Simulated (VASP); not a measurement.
An input for the unnamed code (written as the equivalent of a VASP run, and not itself run):

Unnamed-code input:
```yaml
crystal:
  lattice:
    - [0.0000000, 3.2299212, 3.2299212]
    - [3.2299212, 0.0000000, 3.2299212]
    - [3.2299212, 3.2299212, 0.0000000]
  atoms:
    - { symbol: Mg, position: [0.0000000, 0.0000000, 0.0000000] }
    - { symbol: Te, position: [0.2500000, 0.2500000, 0.2500000] }
kpoints:
  mp_grid: { grid: [7, 7, 7] }
hamiltonian:
  xc: r2scan
  pseudopotentials: { kind: paw }
scf:
  occupations: { method: gaussian, width: 0.05 }
  max_iter: 100
relax:
  max_steps: 30
  f_tol: 0.001
output: { forces: true, stress: true, eigenvalues: true }
```

Problem. Translate this input to VASP (INCAR, KPOINTS, POSCAR, choice of POTCAR).

Solution. Several could match; the one computed here: 
KPOINTS:
```
Automatic mesh
0
Gamma
7 7 7
0 0 0
```

File POSCAR:
```
MgTe
1
    0.0000000000     3.2299211591     3.2299211591
    3.2299211591    -0.0000000000     3.2299211591
    3.2299211591     3.2299211591     0.0000000000
Mg Te
1 1
Direct
  0.0000000000   0.0000000000   0.0000000000
  0.2500000000   0.2500000000   0.2500000000
```

### INCAR
```
SYSTEM = MgTe
PREC = Accurate
ENCUT = 400
EDIFF = 1E-8
NELM = 100
ALGO = Normal
LREAL = .FALSE.
LASPH = .TRUE.
ISMEAR = 0
SIGMA = 0.05
METAGGA = R2SCAN
LMIXTAU = .TRUE.
LMAXMIX = 4
LWAVE = .FALSE.
LCHARG = .FALSE.
IBRION = 1
ISIF = 2
NSW = 30
EDIFFG = -0.001
```

POTCAR, in this order: Mg Te (PBE.64 set). Program: vasp_std.

What does not carry over: each code has its own PAW files, so the cut-off isn't converted (ENCUT is set for VASP's; basis.ecutwfc is left out, and the unnamed code then takes the one that its files recommend); the unnamed code stops its SCF on the density residual and VASP on the energy change (EDIFF).

The compound is MgTe in the zinc blende structure, whereas wurtzite is the usual form. It was relaxed first. The start is the result of an earlier pass.
